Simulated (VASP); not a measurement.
All values below come from PBE GGA, VASP's PBE PAW potentials (set 64) (plane waves; VASP 6.6.1).

VASP ran on this input.

File KPOINTS:
```
Automatic
0
Gamma
18 18 10
```

**POSCAR**
```
Be
1
    1.1153163416    -1.9317844005     0.0000000000
    1.1153163416     1.9317844005    -0.0000000000
    0.0000000000     0.0000000000     3.5323419036
Be
2
Direct
  0.3333330000   0.6666670000   0.2500000000
  0.6666670000   0.3333330000   0.7500000000
```

INCAR:
```
SYSTEM = Be
PREC = Accurate
ENCUT = 480
EDIFF = 1E-7
NELM = 100
ALGO = Normal
LREAL = .FALSE.
LASPH = .TRUE.
ISMEAR = 1
SIGMA = 0.1
GGA = PE
LWAVE = .FALSE.
LCHARG = .FALSE.
ISIF = 3
IBRION = 2
NSW = 40
EDIFFG = -0.01
PSTRESS = 50
```

POTCAR, in this order: Be (PBE.64 set). Program: vasp_std.

What does the run give for the energy per atom (σ→0) and band gap (on the k-mesh)?

* **energy per atom (σ→0)**: -3.760 eV/atom
* **band gap (on the k-mesh)**: none (metal, semimetal or under 0.01 eV)

OSZICAR:
```
...
DAV:   6    -0.754059442894E+01    0.51483E-01   -0.72781E-03  2976   0.129E+00    0.772E-01
DAV:   7    -0.752072741833E+01    0.19867E-01   -0.77260E-03  3024   0.134E+00    0.303E-02
DAV:   8    -0.752070318060E+01    0.24238E-04   -0.14174E-05  3918   0.453E-02    0.104E-02
DAV:   9    -0.752070196418E+01    0.12164E-05   -0.30690E-06  3294   0.218E-02    0.975E-04
DAV:  10    -0.752070181327E+01    0.15090E-06   -0.44875E-09  3144   0.712E-04    0.286E-04
DAV:  11    -0.752070167923E+01    0.13405E-06   -0.29559E-09  1746   0.759E-04    0.758E-06
DAV:  12    -0.752070167414E+01    0.50934E-08   -0.12682E-10  1800   0.136E-04
   1 F= -.70456850E+01 E0= -.70456273E+01  d E =-.704568E+01
```

The compound is Be in the hcp structure. It was relaxed first under an external pressure of 5 GPa. With PSTRESS set, F and E0 in the last line of OSZICAR include the pressure–volume term; the energy per atom above leaves it out.
